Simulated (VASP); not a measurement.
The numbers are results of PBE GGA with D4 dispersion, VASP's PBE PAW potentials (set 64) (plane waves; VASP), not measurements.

VASP input:

KPOINTS:
```
kpoints
0
gamma
  9 9 6
0 0 0
```

File POSCAR:
```
MnSb
1
    2.0223147621    -3.5027519925     0.0000000000
    2.0223147621     3.5027519925     0.0000000000
    0.0000000000     0.0000000000     5.5380030392
Mn Sb
2 2
Direct
  0.0000000000   1.0000000000   0.5000000000
  0.0000000000   1.0000000000   0.0000000000
  0.3333330000   0.6666670000   0.2500000000
  0.6666670000   0.3333330000   0.7500000000
```

INCAR:
```
LORBIT = 10
MAGMOM = 3.0 3.0 -0.1 -0.1
SIGMA = 0.1   # width (eV)
LREAL = .FALSE.
ISPIN = 2   # spin-polarised
LMAXMIX = 4   # l cut-off of mixed one-centre charges
PREC = Accurate
ALGO = Normal
ISMEAR = 1   # Methfessel-Paxton
EDIFF = 1E-7
NELM = 100   # most electronic steps
ENCUT = 520
SYSTEM = MnSb
LCHARG = .FALSE.
GGA = PE
NSW = 30   # most ionic steps
IVDW = 13
EDIFFG = -0.01   # ionic stop
IBRION = 2   # conjugate gradients
LWAVE = .FALSE.
ISIF = 4
LASPH = .TRUE.   # aspherical one-centre terms
```

POTCAR, in this order: Mn_pv Sb (PBE.64 set). Program: vasp_std.

Unless said otherwise, spin-orbit coupling is left out, though it shifts the bands of the heavy elements here.

Problem. Estimate the energy per atom (σ→0), cell moment, dispersion energy, band gap (on the k-mesh).

Solution. 
The energy per atom (σ→0) is -7.050 eV/atom and the cell moment is 6.22 μB. The dispersion energy comes out as -1.841 eV and the band gap (on the k-mesh) is none (metal, semimetal or under 0.01 eV).

### OSZICAR
```
...
DAV:  10    -0.263574057548E+02   -0.32924E-02   -0.16055E-02  5158   0.877E-01    0.787E-01
DAV:  11    -0.263578032078E+02   -0.39745E-03   -0.23265E-03  5504   0.395E-01    0.415E-01
DAV:  12    -0.263578491762E+02   -0.45968E-04   -0.85620E-04  5670   0.263E-01    0.189E-01
DAV:  13    -0.263578484699E+02    0.70632E-06   -0.16369E-04  5127   0.102E-01    0.113E-01
DAV:  14    -0.263578670838E+02   -0.18614E-04   -0.74507E-05  5430   0.730E-02    0.334E-02
DAV:  15    -0.263578669753E+02    0.10851E-06   -0.84610E-06  5019   0.221E-02    0.128E-02
DAV:  16    -0.263578670003E+02   -0.24995E-07   -0.68840E-07  4882   0.677E-03
   1 F= -.28198963E+02 E0= -.28199498E+02  d E =-.281990E+02  mag=     6.2216
```

The compound is MnSb in the NiAs type structure. This cell is one point of a volume scan, at 1.03 of the reference volume.
